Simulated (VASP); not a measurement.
Calculation: PBE GGA, VASP's PBE PAW potentials (set 64) (plane waves; VASP).

VASP ran on this input.

INCAR:
```
# general
SYSTEM  = FeO
PREC    = Accurate
ENCUT   = 520   # plane-wave cut-off (eV)
LREAL   = F
LASPH   = T   # aspherical one-centre terms

# electronic loop
EDIFF   = 1E-6
NELM    = 100   # most electronic steps
ALGO    = Normal   # blocked Davidson
LMAXMIX = 4

# smearing
ISMEAR  = 0
SIGMA   = 0.05

# functional
GGA     = PE   # PBE

# spin
ISPIN   = 2   # spin-polarised
MAGMOM  = 4.0 -4.0 0.0 0.0

# ions
ISIF    = 2   # forces and stress, cell fixed

# output
LWAVE   = F
LCHARG  = F
LORBIT  = 10
```

### POSCAR
```
FeO
1
    4.3300000000     2.1650000000     2.1650000000
    2.1650000000     4.3300000000     2.1650000000
    2.1650000000     2.1650000000     4.3300000000
Fe O
2 2
Direct
  0.0000000000   0.0000000000   0.0000000000
  0.5000000000   0.5000000000   0.5000000000
  0.2500000000   0.2500000000   0.2500000000
  0.7500000000   0.7500000000   0.7500000000
```

KPOINTS:
```
K-points
0
G
  8 8 8
0 0 0
```

POTCAR, in this order: Fe O (PBE.64 set). Program: vasp_std.

Problem. Estimate the energy per atom (σ→0), cell moment, pressure, band gap (on the k-mesh).

Solution. 
```json
{
  "energy per atom (σ→0)": "-718.7 kJ/mol of atoms",
  "cell_moment": "0.00 μB",
  "band gap (on the k-mesh)": "none (metal, semimetal or under 0.01 eV)",
  "pressure": "-3.87 GPa"
}
```

File OSZICAR:
```
...
DAV:  11    -0.297997934031E+02   -0.93652E-04   -0.18953E-02  7216   0.173E+00    0.174E-01
DAV:  12    -0.297999485836E+02   -0.15518E-03   -0.84993E-04  6456   0.344E-01    0.854E-02
DAV:  13    -0.298000047803E+02   -0.56197E-04   -0.20324E-04  6480   0.143E-01    0.500E-02
DAV:  14    -0.298000295591E+02   -0.24779E-04   -0.12237E-04  7326   0.943E-02    0.258E-02
DAV:  15    -0.298000367722E+02   -0.72131E-05   -0.34631E-05  6888   0.677E-02    0.179E-02
DAV:  16    -0.298000380844E+02   -0.13122E-05   -0.66704E-06  4932   0.403E-02    0.631E-03
DAV:  17    -0.298000384969E+02   -0.41245E-06   -0.12024E-06  2480   0.231E-02
   1 F= -.29800038E+02 E0= -.29796621E+02  d E =-.683513E-02  mag=     0.0000
```

The compound is FeO in the rock salt, AFM-II order structure. The cell was not relaxed at this level. The k-mesh is coarse (spacing up to 0.30 per Å, 2π included), so the numbers may not be converged in it.
